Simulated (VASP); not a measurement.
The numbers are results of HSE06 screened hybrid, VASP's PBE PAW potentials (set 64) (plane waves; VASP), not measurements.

A VASP calculation is set up with these files.

### POSCAR
```
Zr32O63
10.3674940
  0.9999987401   0.0000000000  -0.0015799472
  0.0000000000   1.0131684966   0.0000000000
 -0.1711628152   0.0000000000   1.0203525839
Zr O
32 63
Cartesian
  0.2910974370   0.4942562562   0.3893552858
  0.1187319707   0.0202173481   0.1064012391
  0.0791317377   0.2282414628   0.3608198594
  0.3361799213   0.2735446808   0.1475714448
  0.2079212525   0.4854593346   0.9130805037
  0.0315925351   0.0181492578   0.6148107823
 -0.0135920169   0.2320061343   0.8755150174
  0.2390901078   0.2587323635   0.6681941813
  0.2947801199   0.9893414542   0.4019626023
  0.1172434228   0.5290245154   0.1041333779
  0.0738349868   0.7399816958   0.3609488351
  0.3372254394   0.7818072192   0.1459997396
  0.2096183883   0.9888196707   0.9139074336
  0.0361668643   0.5297391358   0.6187576970
 -0.0079503018   0.7384208752   0.8715723454
  0.2528451580   0.7803620216   0.6572188408
  0.7985032022   0.4821948050   0.4000073522
  0.6198262278   0.0233061825   0.1054883856
  0.5756383745   0.2321766734   0.3609889696
  0.8372375345   0.2733403556   0.1462955629
  0.7086307093   0.4848222430   0.9138124465
  0.5340383963   0.0223847704   0.6144886117
  0.4918052474   0.2349258230   0.8688109296
  0.7533924916   0.2738806900   0.6560192788
  0.7913306641   0.9919704878   0.3995010243
  0.6190132684   0.5270496060   0.1070468343
  0.5758757723   0.7366051065   0.3618861172
  0.8351908181   0.7814517060   0.1465917420
  0.7061014208   0.9915895070   0.9125984003
  0.5552723436   0.5376789291   0.6208529481
  0.4901290475   0.7368895551   0.8731793656
  0.7544071034   0.7875223283   0.6589827307
 -0.0403605918   0.0857688247   0.4300760640
  0.4559350739   0.4136403890   0.0726134059
  0.4103578070   0.3428895158   0.3370663042
  0.0046167017   0.1662435889   0.1793385395
  0.2714649774   0.1299261070   0.0114528614
  0.1768549692   0.3784925641   0.5104902939
  0.1827147789   0.3842840235   0.2428929738
  0.2306749431   0.1222569425   0.2671829184
 -0.1279918614   0.0865980772   0.9441133500
  0.3324368546   0.3558451991   0.8224502113
 -0.0815607619   0.1658731450   0.6879990812
  0.1833094414   0.1260985360   0.5210925039
  0.0552999388   0.3765535078   1.0091154265
  0.0937612633   0.3813851584   0.7558943397
  0.1436353311   0.1227615318   0.7771295113
 -0.0338473250   0.5884363695   0.4315609298
  0.4555288643   0.9247448099   0.0752838962
  0.4090235574   0.8415811672   0.3337240960
  0.0011871142   0.6736833841   0.1765048644
  0.2723770970   0.6368925001   0.0103401343
  0.1408243087   0.8810978110   0.4977025997
  0.1847107240   0.8890242531   0.2419356820
  0.2272480699   0.6309277549   0.2619363559
 -0.1253666232   0.5929103492   0.9411517697
  0.3680395516   0.9266535522   0.5885058057
  0.3270216129   0.8466230460   0.8405080138
 -0.0796643382   0.6750054638   0.6858506302
  0.1911619005   0.6357572674   0.5197138063
  0.0562655439   0.8830549633   1.0076549173
  0.1003976993   0.8897391563   0.7523733844
  0.1453100961   0.6289699231   0.7758797908
  0.4610888705   0.0839589038   0.4292725571
  0.9525236384   0.4194333455   0.0758782445
  0.9155693519   0.3393837162   0.3321700703
  0.5018635801   0.1663512802   0.1778190305
  0.7717910551   0.1302655784   0.0098212739
  0.6412578936   0.3793312718   0.4988499149
  0.6869605705   0.3815004201   0.2425721342
  0.7294200849   0.1226134615   0.2641863979
  0.3717714986   0.0931657330   0.9385832177
  0.8713930147   0.4187972225   0.5861430470
  0.8217588118   0.3377780067   0.8427377211
  0.4187727048   0.1784029074   0.6760471147
  0.6870190352   0.1312976348   0.5196041901
  0.5546299117   0.3758645204   1.0060619534
  0.5994585354   0.3880469643   0.7504293466
  0.6403077400   0.1253192438   0.7750253759
  0.4586820816   0.5836372489   0.4459326177
  0.9513761194   0.9265968972   0.0769334880
  0.9078016750   0.8448673654   0.3323416165
  0.4977123671   0.6652675117   0.1841812689
  0.7710607969   0.6356246763   0.0112560137
  0.6395735754   0.8833400186   0.4974390074
  0.6801798964   0.8885578274   0.2424722304
  0.7281334552   0.6284480151   0.2678421693
  0.3710191471   0.5977260108   0.9479488592
  0.8666930848   0.9287228466   0.5843631713
  0.8271741067   0.8492660816   0.8411398627
  0.4161773604   0.6606348860   0.6903773981
  0.6924839588   0.6396940113   0.5224729744
  0.5539335537   0.8829576167   1.0073571503
  0.5986065135   0.8914269109   0.7520540375
  0.6495738380   0.6340700997   0.7770297998
```

File KPOINTS:
```
Automatic mesh
0
Gamma
1 1 1
0 0 0
```

**INCAR**
```
SIGMA=0.05   ! width (eV)
GGA=PE   ! PBE
NELECT=760.0
LHFCALC=.TRUE.
NELMIN=4
ISMEAR=0   ! Gaussian
LCHARG=.FALSE.
ENCUT=400
ISIF=0
LWAVE=.FALSE.
EDIFF=1E-5
HFSCREEN=0.2
ISYM=0
LREAL=Auto
SYSTEM=Zr32O63
LASPH=.TRUE.
PRECFOCK=Fast
ALGO=Normal
LMAXMIX=4   ! l cut-off of mixed one-centre charges
NELM=50   ! most electronic steps
PREC=Normal
AEXX=0.25
```

POTCAR, in this order: Zr_sv O (PBE.64 set). Program: vasp_gam. Read from the step before: WAVECAR.

The resulting files:

OUTCAR:
```
 ion  position               nearest neighbor table
   1  0.357  0.488  0.382-  55 2.05  80 2.05  35 2.07  38 2.10  39 2.21  60 2.25  11 3.41   4 3.43
                            10 3.48   3 3.54  14 3.57  30 3.67   8 3.82  27 3.89
   2  0.137  0.020  0.104-  36 2.06  81 2.08  41 2.16  54 2.16  37 2.18  61 2.29  40 2.29  29 3.36
                             7 3.43   3 3.43  12 3.48   4 3.49  13 3.53   9 3.60
   3  0.140  0.225  0.354-  33 2.06  66 2.07  36 2.13  40 2.15  44 2.25  39 2.29  38 2.42  20 3.37
                             2 3.43   6 3.45   9 3.47   4 3.49   1 3.54   8 3.61
   4  0.361  0.270  0.145-  34 2.06  67 2.07  37 2.16  39 2.20  35 2.23  45 2.27  40 2.28  19 3.35
                             1 3.43   5 3.46   2 3.49   3 3.49  10 3.52   7 3.58
   5  0.361  0.479  0.895-  88 2.08  42 2.09  63 2.16  34 2.16  45 2.18  52 2.27  46 2.28  26 3.36
                             4 3.46  15 3.47   8 3.47   7 3.51  10 3.52  14 3.56
   6  0.135  0.018  0.603-  89 2.04  43 2.07  44 2.16  62 2.17  33 2.17  53 2.28  47 2.31   8 3.34
                            25 3.36   3 3.45  16 3.50   7 3.53   9 3.54  13 3.64  32 3.86
   7  0.133  0.229  0.858-  41 2.05  74 2.05  45 2.16  43 2.18  47 2.23  37 2.27  46 2.27  24 3.34
                             8 3.40   2 3.43   5 3.51   6 3.53  13 3.55   4 3.58
   8  0.351  0.255  0.655-  75 2.04  47 2.06  42 2.12  44 2.13  38 2.15  46 2.17   6 3.34  23 3.35
                             7 3.40   5 3.47  14 3.55   3 3.61   1 3.82  13 3.90
   9  0.362  0.976  0.395-  50 2.06  64 2.07  40 2.17  57 2.18  53 2.19  54 2.27  44 2.30  22 3.35
                            12 3.44  16 3.45   3 3.47  11 3.48   6 3.54   2 3.60
  10  0.135  0.522  0.102-  51 2.06  65 2.07  56 2.14  39 2.19  52 2.19  55 2.26  45 2.28  21 3.31
                            15 3.44  11 3.47   1 3.48  12 3.50   4 3.52   5 3.52
  11  0.134  0.730  0.354-  82 2.06  48 2.06  53 2.15  51 2.17  55 2.20  54 2.29  60 2.31  28 3.34
                             1 3.41  14 3.47  10 3.47   9 3.48  12 3.55  16 3.61
  12  0.362  0.772  0.144-  49 2.06  83 2.09  52 2.17  54 2.17  50 2.17  61 2.26  55 2.28  27 3.37
                            13 3.41   9 3.44   2 3.48  10 3.50  11 3.55  15 3.58
...
```

OSZICAR:
```
       N       E                     dE             d eps       ncg     rms          rms(c)
DAV:   1    -0.112010999343E+04   -0.11201E+04   -0.29151E+01   984   0.977E+00    0.147E+01
DAV:   2    -0.111983418486E+04    0.27581E+00   -0.17367E+00   968   0.282E+00    0.980E+00
DAV:   3    -0.111960263710E+04    0.23155E+00   -0.81334E-01  1056   0.159E+00    0.485E+00
DAV:   4    -0.111959240193E+04    0.10235E-01   -0.12406E-01  1120   0.526E-01    0.244E+00
DAV:   5    -0.111958003105E+04    0.12371E-01   -0.29729E-02  1032   0.261E-01    0.123E+00
DAV:   6    -0.111957818241E+04    0.18486E-02   -0.57825E-03  1032   0.115E-01    0.655E-01
DAV:   7    -0.111957751219E+04    0.67021E-03   -0.92173E-04  1240   0.539E-02    0.366E-01
DAV:   8    -0.111957737021E+04    0.14198E-03   -0.34087E-04  1064   0.332E-02    0.199E-01
DAV:   9    -0.111957735275E+04    0.17460E-04   -0.70401E-05   912   0.162E-02    0.110E-01
DAV:  10    -0.111957735825E+04   -0.55041E-05   -0.24244E-05   616   0.108E-02
   1 F= -.11195774E+04 E0= -.11195774E+04  d E =-.138104E-13
```

### OUTCAR
```
------------------------ aborting loop because EDIFF is reached ----------------------------------------
  volume of cell :     1151.70
      direct lattice vectors                 reciprocal lattice vectors
    10.367480937  0.000000000 -0.016380093     0.096481017  0.000000000  0.016184565
     0.000000000 10.504018310  0.000000000     0.000000000  0.095201662  0.000000000
    -1.774529460  0.000000000 10.578499292     0.000149394  0.000000000  0.094556428
 POSITION                                       TOTAL-FORCE (eV/Angst)
 -----------------------------------------------------------------------------------
      3.01795      5.12420      4.03664         0.035200      0.027403     -0.122617
      1.23095      0.20960      1.10311        -0.161179      0.002070     -0.120616
      0.82040      2.36629      3.74080        -0.191199     -0.110358     -0.198377
      3.48534      2.83597      1.52995         0.139585     -0.039908      0.044022
      2.15562      5.03300      9.46636         0.133339      0.061585      0.120307
      0.32754      0.18816      6.37405        -0.173609     -0.026593     -0.143691
     -0.14092      2.40532      9.07690        -0.173268      0.003519     -0.105565
      2.47877      2.68241      6.92750         0.019533     -0.164650      0.143771
      3.05613     10.25699      4.16734         0.149626     -0.008546      0.124791
      1.21552      5.48466      1.07960        -0.160576     -0.001429     -0.132642
      0.76548      7.67176      3.74213        -0.156988      0.029376     -0.123414
      3.49618      8.10538      1.51365         0.113874     -0.024022      0.122337
      2.17322     10.25158      9.47493         0.128696      0.001178      0.088263
      0.37496      5.49207      6.41497        -0.190923      0.060295     -0.060233
     -0.08242      7.65557      9.03602        -0.157835      0.003447     -0.110755
      2.62137      8.09040      6.81371         0.120391      0.042525      0.108456
      8.27848      4.99915      4.14707         0.177916      0.000213      0.089389
      6.42604      0.24163      1.09365        -0.149274     -0.002933     -0.079093
      5.96793      2.40709      3.74255        -0.127684     -0.057892     -0.124502
      8.68006      2.83385      1.51672         0.176363     -0.008722      0.118408
      7.34672      5.02639      9.47395         0.190162     -0.010661      0.142532
      5.53664      0.23207      6.37071        -0.135819     -0.026457     -0.150206
      5.09879      2.43559      9.00739        -0.104518      0.003098     -0.101128
      7.81079      2.83946      6.80128         0.176132     -0.024183      0.125295
      8.20412     10.28425      4.14182         0.171751      0.001498      0.120615
      6.41762      5.46418      1.10981        -0.151005     -0.014281     -0.125527
      5.97039      7.63675      3.75185        -0.112193      0.085168     -0.159946
      8.65884      8.10170      1.51979         0.180400      0.005953      0.116907
      7.32050     10.28030      9.46136         0.190303      0.026786      0.128989
      5.75678      5.57438      6.43669         0.083912      0.181174     -0.033137
      5.08141      7.63970      9.05268        -0.175907      0.024716     -0.068643
      7.82131      8.16463      6.83200         0.174012      0.002483      0.106560
     -0.41844      0.88921      4.45881         0.057262     -0.019069      0.080286
      4.72690      4.28841      0.75282        -0.071629      0.050696     -0.074229
      4.25438      3.55490      3.49453        -0.067906      0.009861     -0.066367
      0.04786      1.72353      1.85929         0.058521      0.031833      0.087186
      2.81441      1.34701      0.11874        -0.124612      0.025407      0.019602
      1.83354      3.92402      5.29251         0.104293      0.036505      0.008619
      1.89429      3.98406      2.51819         0.159497      0.053645      0.045406
      2.39152      1.26750      2.77002        -0.143995      0.005190      0.012020
     -1.32695      0.89781      9.78809         0.061714     -0.018772      0.078101
      3.44654      3.68922      8.52675        -0.112007     -0.108558     -0.090966
     -0.84558      1.71969      7.13283         0.021844      0.055866      0.071119
      1.90046      1.30733      5.40242        -0.129031      0.029799      0.054163
      0.57332      3.90392     10.46200         0.118513     -0.023054      0.006023
      0.97207      3.95401      7.83673         0.157276     -0.033079      0.004521
      1.48914      1.27273      8.05689        -0.036682      0.045848     -0.042057
     -0.35091      6.10061      4.47421         0.028875      0.004191      0.086194
      4.72269      9.58729      0.78051        -0.055917      0.044373     -0.092521
      4.24055      8.72509      3.45988        -0.011369     -0.016557     -0.088101
      0.01231      6.98441      1.82991         0.044812      0.016566      0.087488
      2.82387      6.60298      0.10720        -0.124002      0.025361     -0.015119
      1.46000      9.13478      5.15993         0.118919     -0.029777      0.000504
      1.91499      9.21695      2.50827         0.123022      0.023421     -0.010383
      2.35599      6.54114      2.71562        -0.065392     -0.062770      0.044656
     -1.29974      6.14699      9.75739         0.045327     -0.029476      0.097836
      3.81565      9.60708      6.10133        -0.045231      0.003292     -0.085738
      3.39039      8.77736      8.71396        -0.041381     -0.045562     -0.074102
     -0.82592      6.99812      7.11055         0.060552      0.002163      0.096186
      1.98187      6.59121      5.38813        -0.115373     -0.008253     -0.030118
      0.58333      9.15507     10.44686         0.139014     -0.022002     -0.001508
      1.04087      9.22437      7.80023         0.115646      0.002334      0.020326
      1.50650      6.52084      8.04393        -0.131946     -0.031891     -0.016609
      4.78034      0.87044      4.45048         0.040760     -0.001767      0.094170
      9.87528      4.34847      0.78667        -0.053717      0.031711     -0.094500
      9.49216      3.51856      3.44377        -0.071362     -0.004116     -0.060341
      5.20307      1.72465      1.84354         0.048866      0.038792      0.083553
      8.00154      1.35053      0.10182        -0.126305      0.006699      0.005562
      6.64824      3.93271      5.17182         0.110558      0.011779      0.030320
      7.12206      3.95520      2.51487         0.109720      0.014061      0.010745
      7.56226      1.27119      2.73895        -0.131121     -0.034636     -0.010303
      3.85434      0.96590      9.73076         0.065520     -0.040032      0.063609
      9.03416      4.34188      6.07683        -0.066809      0.032160     -0.106872
      8.51958      3.50191      8.73708        -0.038491     -0.018105     -0.089078
      4.34162      1.84959      7.00891        -0.051928     -0.004998      0.169053
      7.12267      1.36123      5.38699        -0.134610      0.027518      0.001960
      5.75012      3.89677     10.43034         0.128258     -0.021452     -0.026550
      6.21488      4.02307      7.78007         0.110857      0.062169     -0.036706
      6.63839      1.29925      8.03507        -0.129464      0.007088     -0.000078
      4.75538      6.05086      4.62320         0.004168     -0.040916      0.111248
      9.86339      9.60649      0.79761        -0.045688      0.021729     -0.084919
      9.41163      8.75916      3.44555        -0.029116     -0.019330     -0.099736
      5.16003      6.89716      1.90950         0.084928      0.049199      0.111778
      7.99397      6.58984      0.11670        -0.116002      0.016262     -0.005719
      6.63078      9.15802      5.15720         0.138610     -0.009105      0.006495
      7.05176      9.21212      2.51383         0.155414      0.013345      0.006924
      7.54892      6.51543      2.77685        -0.124089     -0.024113     -0.002485
      3.84654      6.19692      9.82785         0.094273     -0.053596      0.082315
      8.98544      9.62853      6.05838        -0.051809     -0.011669     -0.056114
      8.57572      8.80476      8.72051        -0.052003     -0.055527     -0.102469
      4.31472      6.84913      7.15748         0.126685      0.012710      0.055349
      7.17932      6.63202      5.41674        -0.236117     -0.018305      0.051309
      5.74290      9.15406     10.44377         0.131520     -0.018516      0.001223
      6.20605      9.24186      7.79692         0.134224      0.023174      0.013656
      6.73445      6.57372      8.05585        -0.203557     -0.051601     -0.076368
 -----------------------------------------------------------------------------------
    total drift:                                0.023109      0.072086     -0.004270
  FREE ENERGIE OF THE ION-ELECTRON SYSTEM (eV)
  ---------------------------------------------------
  free  energy   TOTEN  =     -1119.5773582502 eV

  energy  without entropy=    -1119.5773582502  energy(sigma->0) =    -1119.57735825
...
```
(Selected blocks of OUTCAR.)

The cell is charged, with a uniform compensating background. The supercell is sampled at Γ alone, which is coarse: total energies, pressure and levels can be off, energies of defects by several tenths of an eV.

The cell is a supercell of monoclinic ZrO2 (baddeleyite, P2_1/c), the stable phase at ambient conditions, with one oxygen vacancy in charge state +2. The cell's shape comes from a PBE relaxation. The run is not spin-polarised, so no state with unpaired spins was tried.
